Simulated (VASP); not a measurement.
Input:

```xyz
8
Lattice="4.1218 0.0000 0.0000 -2.0609 3.5696 0.0000 0.0000 0.0000 7.3727" Properties=species:S:1:pos:R:3 pbc="T T T"
Li     0.0000     0.0000     1.8432
Li     0.0000     0.0000     5.5295
Li     0.0000     2.3797     4.3027
Li     2.0609     1.1899     3.0700
Li     2.0609     1.1899     0.6164
Li     0.0000     2.3797     6.7564
P      0.0000     2.3797     1.8432
P      2.0609     1.1899     5.5295
```

Calculation: LDA (Ceperley-Alder, Perdew-Zunger), VASP's LDA PAW potentials (set 64) (plane waves; VASP). Run with 400 eV cut-off, 5×5×3 Γ-centred mesh, Gaussian smearing of 0.010 eV, potentials Li_sv P.

At this cut-off the stress carries a Pulay error, which pulls relaxed volumes low.

Give the stress tensor in GPa (positive for a compressed cell).

```
-2.82   0.00   0.00
 0.00  -2.82   0.00
 0.00   0.00  -3.24
```
The pressure is its mean diagonal, -2.96 GPa.

The structure comes from a computed database's Li3P entry (P6_3/mmc); how it stands against other phases isn't given here. The cell was not relaxed at this level.
